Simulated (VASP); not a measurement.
# Sc3Ta (Pm-3m) in VASP: single point with r2SCAN

Aim: the single point of Sc3Ta with r2SCAN.

All numbers are computed with VASP 6.6.1; they aren't measurements. Logs are shortened: lines on timing, memory, paths and dates and some standing lists are left out, and cuts for length are marked.

### Step 1. The cell of the first run

It takes space group Pm-3m (No. 221, cubic). Conventional cell: a = 4.452 Å, b = 4.452 Å, c = 4.452 Å, α = 90.00°, β = 90.00°, γ = 90.00°. Within 4.1 Å of Ta (site symmetry m-3m) lie 12 Sc at 3.15 Å. Within 4.1 Å of Sc (site symmetry 4/mmm) lie 4 Ta at 3.15 Å and 8 Sc at 3.15 Å.

### Step 2. Single point, r2SCAN

The input, POSCAR:

```
Sc3Ta
1.0
    4.4524298938      0.0000000000      0.0000000000
    0.0000000000      4.4524298938      0.0000000000
    0.0000000000      0.0000000000      4.4524298938
Ta Sc
1 3
Direct
    0.0000000000      0.0000000000      0.0000000000
    0.0000000000      0.5000000000      0.5000000000
    0.5000000000      0.0000000000      0.5000000000
    0.5000000000      0.5000000000      0.0000000000
```

The input, INCAR.step1:

```
  ALGO = Normal
  EDIFF = 1E-4
  ENCUT = 520
  GGA = PE
  ISMEAR = -1
  LASPH = True
  LCHARG = False
  LREAL = False
  LWAVE = True
  NBANDS = 30
  NELM = 100
  PREC = Accurate
  SIGMA = 0.1
```

The input, INCAR.step2:

```
  ALGO = Normal
  EDIFF = 1E-6
  ENCUT = 520
  ISIF = 2
  ISMEAR = -1
  ISTART = 1
  LASPH = True
  LCHARG = False
  LMIXTAU = True
  LREAL = False
  LWAVE = False
  METAGGA = R2SCAN
  NBANDS = 30
  NELM = 100
  PREC = Accurate
  SIGMA = 0.1
```

The input, KPOINTS:

```
k-points
0
Gamma
  6 6 6
```

Potentials or basis: VASP PAW PBE potentials, release 64 (Ta_pv, Sc_sv).

Run with:

```console
$ cat potpaw_PBE.64/Ta_pv/POTCAR potpaw_PBE.64/Sc_sv/POTCAR > POTCAR
$ cp INCAR.step1 INCAR
$ mpirun -np 1 vasp_std > vasp.out
$ cp INCAR.step2 INCAR
$ mpirun -np 1 vasp_std > vasp.out
```

OUTCAR:

```text
EDIFF = 1E-6
   ENCUT = 520
   ISIF = 2
   ISMEAR = -1
   ISTART = 1
   LASPH = True
   LREAL = False
   METAGGA = R2SCAN
   NELM = 100
   PREC = Accurate

 ion  position               nearest neighbor table
   1  0.000  0.000  0.000-   2 3.15   3 3.15   4 3.15   2 3.15   3 3.15   2 3.15   4 3.15   2 3.15
                             3 3.15   4 3.15   3 3.15   4 3.15
   2  0.000  0.500  0.500-   1 3.15   3 3.15   4 3.15   1 3.15   4 3.15   1 3.15   3 3.15   1 3.15
                             3 3.15   4 3.15   4 3.15   3 3.15
   3  0.500  0.000  0.500-   1 3.15   2 3.15   4 3.15   1 3.15   4 3.15   2 3.15   4 3.15   4 3.15
                             1 3.15   2 3.15   1 3.15   2 3.15
   4  0.500  0.500  0.000-   1 3.15   2 3.15   3 3.15   2 3.15   3 3.15   1 3.15   3 3.15   3 3.15
                             1 3.15   2 3.15   2 3.15   1 3.15

  LATTYP: Found a simple cubic cell.
 ALAT       =     4.4524298938

  Lattice vectors:

 A1 = (   4.4524298938,   0.0000000000,   0.0000000000)
 A2 = (   0.0000000000,   4.4524298938,   0.0000000000)
 A3 = (   0.0000000000,   0.0000000000,   4.4524298938)

Analysis of symmetry for initial positions (statically):
=====================================================================
 Subroutine PRICEL returns:
 Original cell was already a primitive cell.

 Routine SETGRP: Setting up the symmetry group for a
 simple cubic supercell.

 Subroutine GETGRP returns: Found 48 space group operations
 (whereof 48 operations were pure point group operations)
 out of a pool of 48 trial point group operations.

The static configuration has the point symmetry O_h .

Analysis of symmetry for dynamics (positions and initial velocities):
=====================================================================
 Subroutine PRICEL returns:
 Original cell was already a primitive cell.

 Routine SETGRP: Setting up the symmetry group for a
 simple cubic supercell.

 Subroutine GETGRP returns: Found 48 space group operations
 (whereof 48 operations were pure point group operations)
 out of a pool of 48 trial point group operations.

The dynamic configuration has the point symmetry O_h .

 Subroutine INISYM returns: Found 48 space group operations
 (whereof 48 operations are pure point group operations),
 and found     1 'primitive' translations

----------------------------------------------------------------------------------------
[... 90 lines left out ...]
   ENCUT  =  520.0 eV  38.22 Ry    6.18 a.u.   8.28  8.28  8.28*2*pi/ulx,y,z
   NELM   =    100;   NELMIN=  2; NELMDL=  0     # of ELM steps
   EDIFF  = 0.1E-05   stopping-criterion for ELM
   LREAL  =      F    real-space projection
   EDIFFG = 0.1E-04   stopping-criterion for IOM
   NSW    =      0    number of steps for IOM
   IBRION =     -1    ionic relax: 0-MD 1-quasi-New 2-CG
   NFREE  =      0    steps in history (QN), initial steepest desc. (CG)
   ISIF   =      2    stress and relaxation
   ISYM   =      2    0-nonsym 1-usesym 2-fastsym
   POTIM  = 0.5000    time-step for ionic-motion
   TEBEG  =    0.0;   TEEND  =   0.0 temperature during run
   PSTRESS=    0.0 pullay stress
   NELECT =      44.0000    total number of electrons
   NUPDOWN=      -1.0000    fix difference up-down
   EMIN   =  10.00;   EMAX   =-10.00  energy-range for DOS
   EFERMI =   0.00;   METHOD = LEGACY
   ISMEAR =    -1;   SIGMA  =   0.10  broadening in eV -4-tet -1-fermi 0-gaus
   EFERMI_NEDOS =   21; number of points for ismear=-14 and -15
   IALGO  =     38    algorithm
   IMIX   =      4    mixing-type and parameters
     AMIX     =   0.40;   BMIX     =  1.00
     AMIX_MAG =   1.60;   BMIX_MAG =  1.00
  volume/ion in A,a.u.               =      22.07       148.91
  Fermi-wavevector in a.u.,A,eV,Ry     =   1.298062  2.452981 22.925326  1.684964
  Thomas-Fermi vector in A             =   2.429414
   LORBIT       =      0    0 simple, 1 ext, 2 COOP (PROOUT), +10 PAW based schemes
   METAGGA = R2SCAN    functional components
   LHFCALC =     F    Hartree Fock is set to
   AEXX    =    0.0000 exact exchange contribution
   IVDW    =     0    specifies the selected vdW correction
   LEPSILON=     F    determine dielectric tensor
   LRPA    =     F    only Hartree local field effects (RPA)
 non-spin polarized calculation
  energy-cutoff  :      520.00
  volume of cell :       88.27
 maximum number of plane-waves:      2408
 NGX is ok and might be reduce to    36
   NGX = 17   NGY = 17   NGZ = 17

 number of electron      43.9999993 magnetization

 Free energy of the ion-electron system (eV)
  ---------------------------------------------------
  ext. energy  EPLUGINS =         0.00000000
  ---------------------------------------------------
  free energy    TOTEN  =       -81.92752118 eV

  energy without entropy =      -81.76315807  energy(sigma->0) =      -81.84533962

 E-fermi :   4.2775     XC(G=0): -11.4807

 val. band max:        4.2428128007   @ k =   0.5000   0.1667   0.0000
 cond. band min:       4.3044199285   @ k =   0.5000   0.3333   0.1667
 fundamental gap:      0.0616071278
 Fermi energy:         4.2775370035

 k-point     1 :       0.0000    0.0000    0.0000
  band No.  band energies     occupation
      1     -46.9517      2.00000
      2     -46.8546      2.00000
      3     -46.8546      2.00000
      4     -30.9787      2.00000
      5     -30.9787      2.00000
      6     -30.9787      2.00000
[... 649 lines left out ...]
     29       6.2008      0.00000
     30       6.2008      0.00000

------------------------ aborting loop because EDIFF is reached ----------------------------------------

  FORCE on cell =-STRESS in cart. coord.  units (eV):
  Direction    XX          YY          ZZ          XY          YZ          ZX
  --------------------------------------------------------------------------------------
  -------------------------------------------------------------------------------------
  Total        0.1598146      0.1598146      0.1598146      0.0000000      0.0000000     -0.0000000
  in kB        2.9009206      2.9009206      2.9009206      0.0000000      0.0000000     -0.0000000
  external PRESSURE =       2.9009206 kB  Pullay stress =       0.0000000 kB

 VOLUME and BASIS-vectors are now :
 -----------------------------------------------------------------------------
  energy-cutoff  :      520.00
  volume of cell :       88.27
      direct lattice vectors                 reciprocal lattice vectors
     4.452429894  0.000000000  0.000000000     0.224596462  0.000000000  0.000000000
     0.000000000  4.452429894  0.000000000     0.000000000  0.224596462  0.000000000
     0.000000000  0.000000000  4.452429894     0.000000000  0.000000000  0.224596462

 POSITION                                       TOTAL-FORCE (eV/Angst)
 -----------------------------------------------------------------------------------
      0.00000      0.00000      0.00000         0.000000      0.000000      0.000000
      0.00000      2.22621      2.22621         0.000000      0.000000      0.000000
      2.22621      0.00000      2.22621         0.000000      0.000000      0.000000
      2.22621      2.22621      0.00000         0.000000      0.000000      0.000000
 -----------------------------------------------------------------------------------
    total drift:                                0.000000      0.000000      0.000000

  FREE ENERGIE OF THE ION-ELECTRON SYSTEM (eV)
  ---------------------------------------------------
  free  energy   TOTEN  =       -81.9275211799 eV

  energy  without entropy=      -81.7631580689  energy(sigma->0) =      -81.84533962
```

Wall time 1.9 min (1 thread of Intel Xeon Platinum 8488C (Sapphire Rapids), shared host); peak memory 0.24 GiB.

What came out:

- Free energy: -81.9275 eV
- Pressure: 0.3 GPa
- Band gap on the k mesh: zero (band 22 reaches 4.66 eV, above the bottom of band 23 at 4.20 eV)

Levels at points of the mesh, in eV from the Fermi level:
```csv
k point,band 20,band 21,band 22,band 23,band 24,band 25
"(0.00, 0.00, 0.00)",-1.28,-1.28,-1.28,1.75,1.75,1.75
"(0.50, 0.00, 0.00)",-0.43,-0.37,-0.37,0.33,0.33,0.46
"(0.50, 0.50, 0.00)",-0.27,-0.27,0.09,0.34,0.46,0.47
"(0.50, 0.50, 0.50)",0.27,0.39,0.39,0.39,1.17,1.17
```

Caveat: the PAW data sets were made with another functional, which shifts forces and pressure a little; spin-orbit coupling is left out, which moves the levels of the heavy elements.
